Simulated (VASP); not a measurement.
All values below come from HSE06 screened hybrid, VASP's PBE PAW potentials (set 64) (plane waves; VASP 6.6.1).

A VASP calculation is set up with these files.

**KPOINTS**
```
Automatic mesh
0
Gamma
1 1 1
0 0 0
```

File POSCAR:
```
O47Si24
1.0
 10.0113140830   0.0000000000   0.0000000000
 -5.0056570414   8.6700525770   0.0000000000
  0.0000000000   0.0000000000  10.9995283732
Si O
24 47
Cart
  1.3117253067   2.2770312491  10.9873715844
 -2.6931375085   8.6452428141   1.8287628716
  8.7398496363   2.0598507480   3.5969121426
  1.2553271990   2.2461214097   5.4648303676
 -2.5315638638   8.6206656261   7.3278568603
  8.8238274306   2.0439004046   9.1691140456
 -1.1643419984   6.6473526419   0.0210267589
 -0.1248542745   4.3412573322   1.8143828626
  6.3022049038   6.3846440214   3.6828675930
 -1.1447228041   6.5492136776   5.4633713065
 -0.0657136003   4.2988229017   7.3237732997
 -3.6838012850   6.4501628891   9.1841560579
  6.3260024165   2.2920922827   0.0021063855
  2.3767663683   8.6531211903   1.7915732825
  3.7267262484   2.0636700613   3.6459826567
  6.2627540612   2.3059564363   5.5701537248
  2.3657183811   8.6619865557   7.3496353941
  3.8338917218   2.0733871190   9.1678778174
  3.8182565821   6.6174752991  10.9790877736
  4.8413547472   4.3602577151   1.8586915137
  1.3474492334   6.3697674319   3.6348402499
  3.8216161208   6.6270157730   5.5033072546
  4.8931481069   4.3775068255   7.3708942552
  1.3241768551   6.3877926992   9.1725781765
  0.1810768398   1.8369720568   4.3520029453
  0.8115469904   3.6609562258   0.6727000134
 -1.1040489119   3.2309998383   2.4965136253
  1.4094005554   1.1255255267   1.1432496143
  3.1706180330   0.6775951162   3.0723688741
  0.2565285986   1.7762481227   9.8580826750
  0.9801360874   3.6461172548   6.2012770972
 -0.9967273716   3.1299702300   7.9576938807
  1.6210944149   1.0689530903   6.4726495823
  2.7655203366   2.5298649311  10.3079054916
  3.3499881240   0.6878455572   8.4677740849
 -2.2409700351   6.1432356765   4.3319861047
 -1.6397157138   8.0292970639   0.7569934780
 -3.6287339723   7.5072436056   2.4989380434
 -1.0725582663   5.4777318980   1.1481063482
  0.2861310683   6.8503742795   4.7675196705
  0.8481506983   4.9720570144   2.9638648779
 -2.2294041422   6.2152506245   9.8675370699
 -1.5717782491   7.8982639747   6.2508534257
 -3.5808362206   7.5937583408   8.0178123684
 -1.0279538286   5.3333071783   6.5383728159
  0.2859163291   6.8820334230  10.3277002407
  0.8173390191   5.0000318979   8.4831610029
  4.9807749866   1.8742427670   4.6116603045
  5.7732995656   3.6310395461   0.7506292048
  3.8181796781   3.2601929432   2.5818685817
  6.4359497432   1.1341743177   1.1452474663
  7.6049566616   2.4847976103   4.6789711143
  8.3602179288   0.6438771708   2.9194680183
  5.2786167339   1.8136211863   9.8559756141
  5.8946297650   3.7195257915   6.2594531133
  3.9453179574   3.2241547503   8.0173170927
  6.4269941207   1.1333738178   6.6713057824
  7.7647656991   2.5875993869  10.2898297038
  8.3084272165   0.6543578251   8.5036004959
  2.7925703306   6.1217539141   4.3408991788
  3.2969931859   8.0083307552   0.6269561186
  1.4415305280   7.5290007956   2.4965755680
  3.9150596086   5.4797781414   1.1489744970
  5.2805023980   6.9044960415   4.8368761727
  5.7677977033   4.9872789390   3.0367993604
  2.7835975547   6.1005075472   9.8319381578
  3.3075490839   8.0090463354   6.1897570998
  1.4105391562   7.5335310481   8.0182382273
  3.9285554221   5.4584072881   6.6346089744
  5.2760133257   6.9198950380  10.3297837922
  5.8149593947   5.0592771425   8.5202858906
```

### INCAR
```
! general
SYSTEM  =O47Si24
PREC    =Normal
ENCUT   =400
LREAL   =Auto   ! projection in real space or not
LASPH   =.TRUE.
ISYM    =0
NELECT  =377.0

! electronic loop
EDIFF   =1E-5
NELM    =50
NELMIN  =4
ALGO    =Normal

! smearing
ISMEAR  =0   ! Gaussian
SIGMA   =0.05   ! width (eV)

! functional
GGA     =PE   ! PBE
LHFCALC =.TRUE.
AEXX    =0.25
HFSCREEN=0.2
PRECFOCK=Fast

! spin
ISPIN   =2   ! spin-polarised

! ions
ISIF    =0

! output
LWAVE   =.FALSE.
LCHARG  =.FALSE.
LORBIT  =10
```

POTCAR, in this order: Si O (PBE.64 set). Program: vasp_gam. Read from the step before: WAVECAR. The INCAR's lines for the spin-polarised start and for the total moment, held at 1 μB (NUPDOWN = 1), are left out here.

Output

### OSZICAR
```
       N       E                     dE             d eps       ncg     rms          rms(c)
DAV:   1    -0.691017702790E+03   -0.69102E+03   -0.11725E+01  1000   0.874E+00    0.153E+01
DAV:   2    -0.691104401817E+03   -0.86699E-01   -0.44442E-01  1056   0.145E+00    0.111E+01
DAV:   3    -0.691064088940E+03    0.40313E-01   -0.49381E-02  1056   0.454E-01    0.663E+00
DAV:   4    -0.691055873457E+03    0.82155E-02   -0.15622E-02  1048   0.249E-01    0.377E+00
DAV:   5    -0.691053391526E+03    0.24819E-02   -0.23791E-03  1056   0.135E-01    0.211E+00
DAV:   6    -0.691052553153E+03    0.83837E-03   -0.58515E-04  1064   0.727E-02    0.121E+00
DAV:   7    -0.691052293745E+03    0.25941E-03   -0.13073E-04  1056   0.363E-02    0.692E-01
DAV:   8    -0.691052211581E+03    0.82164E-04   -0.42305E-05   824   0.219E-02    0.397E-01
DAV:   9    -0.691052186743E+03    0.24838E-04   -0.21324E-05   696   0.169E-02    0.226E-01
DAV:  10    -0.691052180069E+03    0.66738E-05   -0.11314E-05   696   0.123E-02
   1 F= -.69105218E+03 E0= -.69105218E+03  d E =-.179397E-18  mag=     1.0000
```

File OUTCAR:
```
------------------------ aborting loop because EDIFF is reached ----------------------------------------
  volume of cell :      954.74
      direct lattice vectors                 reciprocal lattice vectors
    10.011314083  0.000000000  0.000000000     0.099886987  0.057669777  0.000000000
    -5.005657041  8.670052577  0.000000000     0.000000000  0.115339554  0.000000000
     0.000000000  0.000000000 10.999528373     0.000000000  0.000000000  0.090912989
 POSITION                                       TOTAL-FORCE (eV/Angst)
 -----------------------------------------------------------------------------------
      1.31173      2.27703     10.98737        -0.013202     -0.030428     -0.010759
     -2.69314      8.64524      1.82876         0.012108     -0.020203      0.014819
      8.73985      2.05985      3.59691        -0.005264     -0.025727      0.053511
      1.25533      2.24612      5.46483        -0.492339     -0.117125      0.307079
     -2.53156      8.62067      7.32786        -0.019970     -0.026802     -0.010679
      8.82383      2.04390      9.16911         0.005692     -0.031298     -0.076437
     -1.16434      6.64735      0.02103         0.010240      0.032822     -0.028755
     -0.12485      4.34126      1.81438        -0.048824      0.014486     -0.026146
      6.30220      6.38464      3.68287         0.020785      0.003508     -0.001069
     -1.14472      6.54921      5.46337        -0.005511     -0.015166      0.052923
     -0.06571      4.29882      7.32377        -0.041008      0.000637      0.002180
     -3.68380      6.45016      9.18416        -0.007310     -0.001437     -0.006197
      6.32600      2.29209      0.00211        -0.013181      0.013782      0.019472
      2.37677      8.65312      1.79157         0.025960      0.007236     -0.016169
      3.72673      2.06367      3.64598         0.419571     -0.231947     -0.301480
      6.26275      2.30596      5.57015         0.015517     -0.009660      0.027422
      2.36572      8.66199      7.34964        -0.035818      0.001758     -0.016759
      3.83389      2.07339      9.16788        -0.001010     -0.018594     -0.025873
      3.81826      6.61748     10.97909         0.011093      0.038099     -0.053076
      4.84135      4.36026      1.85869         0.006095      0.024861     -0.015623
      1.34745      6.36977      3.63484        -0.001214      0.028248      0.044676
      3.82162      6.62702      5.50331         0.025263      0.037123      0.021287
      4.89315      4.37751      7.37089         0.030728      0.025183      0.018431
      1.32418      6.38779      9.17258         0.011391     -0.019184     -0.021789
      0.18108      1.83697      4.35200         0.057687      0.299951      0.246318
      0.81155      3.66096      0.67270        -0.165926     -0.251990      0.159427
     -1.10405      3.23100      2.49651         0.304776     -0.019757      0.127614
      1.40940      1.12553      1.14325         0.291925      0.022443     -0.157379
      3.17062      0.67760      3.07237        -0.099397      0.384701     -0.155936
      0.25653      1.77625      9.85808        -0.100685      0.278820      0.187771
      0.98014      3.64612      6.20128        -0.195481     -0.399217      0.023467
     -0.99673      3.12997      7.95769         0.275554      0.031376      0.191536
      1.62109      1.06895      6.47265         0.165563      0.147808     -0.177077
      2.76552      2.52986     10.30791        -0.144274     -0.245818     -0.150893
      3.34999      0.68785      8.46777        -0.147028      0.241635     -0.147884
     -2.24097      6.14324      4.33199        -0.119285      0.233820      0.177839
     -1.63972      8.02930      0.75699        -0.244014     -0.273523      0.155123
     -3.62873      7.50724      2.49894         0.335856      0.023404      0.126547
     -1.07256      5.47773      1.14811         0.332787      0.002438     -0.137874
      0.28613      6.85037      4.76752        -0.106177     -0.287323     -0.183167
      0.84815      4.97206      2.96386        -0.162175      0.235096     -0.153456
     -2.22940      6.21525      9.86754        -0.128000      0.239032      0.163930
     -1.57178      7.89826      6.25085        -0.221914     -0.183981      0.140458
     -3.58084      7.59376      8.01781         0.371409     -0.035648      0.135075
     -1.02795      5.33331      6.53837         0.337442      0.029434     -0.071665
      0.28592      6.88203     10.32770        -0.102562     -0.269415     -0.162433
      0.81734      5.00003      8.48316        -0.190922      0.249446     -0.162856
      4.98077      1.87424      4.61166        -0.185248      0.276803     -0.079066
      5.77330      3.63104      0.75063        -0.147659     -0.204731      0.141035
      3.81818      3.26019      2.58187         0.297260     -0.148796      0.240933
      6.43595      1.13417      1.14525         0.278832      0.030596     -0.164602
      7.60496      2.48480      4.67897        -0.084112     -0.231846     -0.058523
      8.36022      0.64388      2.91947        -0.232647      0.278774     -0.140356
      5.27862      1.81362      9.85598        -0.137675      0.281211      0.170832
      5.89463      3.71953      6.25945        -0.244207     -0.274244      0.134215
      3.94532      3.22415      8.01732         0.277762     -0.011737      0.164060
      6.42699      1.13337      6.67131         0.275631      0.058093     -0.208105
      7.76477      2.58760     10.28983        -0.146575     -0.302701     -0.130285
      8.30843      0.65436      8.50360        -0.179655      0.250857     -0.156575
      2.79257      6.12175      4.34090        -0.130711      0.239636      0.162091
      3.29699      8.00833      0.62696        -0.171214     -0.278723      0.165818
      1.44153      7.52900      2.49658         0.280914     -0.025527      0.126159
      3.91506      5.47978      1.14897         0.309449     -0.001058     -0.148755
      5.28050      6.90450      4.83688        -0.156117     -0.280898     -0.169944
      5.76780      4.98728      3.03680        -0.193669      0.235001     -0.226129
      2.78360      6.10051      9.83194        -0.134563      0.328073      0.190367
      3.30755      8.00905      6.18976        -0.164495     -0.278559      0.156981
      1.41054      7.53353      8.01824         0.333037     -0.051513      0.177035
      3.92856      5.45841      6.63461         0.309689      0.036213     -0.134249
      5.27601      6.91990     10.32978        -0.149259     -0.302534     -0.158557
      5.81496      5.05928      8.52029        -0.159720      0.244707     -0.179854
 -----------------------------------------------------------------------------------
    total drift:                                0.046593      0.045019      0.050304
  FREE ENERGIE OF THE ION-ELECTRON SYSTEM (eV)
  ---------------------------------------------------
  free  energy   TOTEN  =      -691.0521800688 eV

  energy  without entropy=     -691.0521800688  energy(sigma->0) =     -691.05218007

  exchange ACFDT corr.  =         0.00000000  see jH, gK, PRB 81, 115126

 total charge

# of ion       s       p       d       tot
------------------------------------------
    1        0.642   0.980   0.000   1.622
    2        0.641   0.974   0.000   1.615
    3        0.640   0.977   0.000   1.616
    4        0.661   0.940   0.000   1.601
    5        0.641   0.981   0.000   1.622
    6        0.641   0.974   0.000   1.615
    7        0.641   0.975   0.000   1.616
    8        0.642   0.978   0.000   1.620
    9        0.642   0.978   0.000   1.619
   10        0.643   0.986   0.000   1.629
   11        0.641   0.972   0.000   1.613
   12        0.643   0.980   0.000   1.623
   13        0.639   0.973   0.000   1.613
   14        0.645   0.987   0.000   1.633
   15        0.661   0.941   0.000   1.603
   16        0.638   0.973   0.000   1.611
   17        0.642   0.979   0.000   1.620
...
```
(Selected blocks of OUTCAR.)

### OUTCAR
```
 val. band max:        0.1762390827   @ k =   0.0000   0.0000   0.0000

 cond. band min:       2.9483261887   @ k =   0.0000   0.0000   0.0000


 Fermi energy:         0.4886498608

 spin component 1

 k-point     1 :       0.0000    0.0000    0.0000
  band No.  band energies     occupation
      1     -21.5963      1.00000
      2     -21.3870      1.00000
      3     -21.1475      1.00000
      4     -21.1071      1.00000
      5     -21.0533      1.00000
      6     -21.0052      1.00000
      7     -20.9711      1.00000
      8     -20.9451      1.00000
      9     -20.8713      1.00000
     10     -20.7187      1.00000
     11     -20.6471      1.00000
     12     -20.5903      1.00000
     13     -20.5463      1.00000
     14     -20.4443      1.00000
     15     -20.4211      1.00000
     16     -20.3132      1.00000
     17     -20.1238      1.00000
     18     -20.1161      1.00000
     19     -20.0952      1.00000
     20     -20.0455      1.00000
     21     -19.9711      1.00000
     22     -19.9223      1.00000
     23     -19.9043      1.00000
     24     -19.7315      1.00000
     25     -19.7042      1.00000
     26     -19.6569      1.00000
     27     -19.6117      1.00000
     28     -19.4091      1.00000
     29     -19.3935      1.00000
     30     -19.3664      1.00000
     31     -19.3578      1.00000
     32     -19.3460      1.00000
     33     -19.3372      1.00000
     34     -19.3341      1.00000
     35     -19.3238      1.00000
     36     -19.3065      1.00000
     37     -19.2993      1.00000
     38     -19.2861      1.00000
     39     -19.2823      1.00000
     40     -19.2726      1.00000
     41     -19.2594      1.00000
     42     -19.2500      1.00000
     43     -19.2466      1.00000
     44     -19.2418      1.00000
     45     -19.2253      1.00000
     46     -19.2072      1.00000
     47     -19.1915      1.00000
     48     -10.5104      1.00000
     49      -9.9458      1.00000
...
```

This is a single-point run at fixed ions: the electronic loop converged, and forces of up to 0.59 eV/Å remain because the structure was not relaxed at this level.  The cell is charged, with a uniform compensating background. The supercell is sampled at Γ alone, which is coarse: total energies, pressure and levels can be off, energies of defects by several tenths of an eV. The run has a spin-polarised start.

The cell is a supercell of α-quartz SiO2 with one oxygen vacancy (vac_O3), charge +1. The vacancy is in its unpuckered form, with the unpaired electron shared by the two silicon atoms beside it; the puckered E′ centre, with the spin on one silicon atom, is a different state. The cell's shape comes from a PBE relaxation.
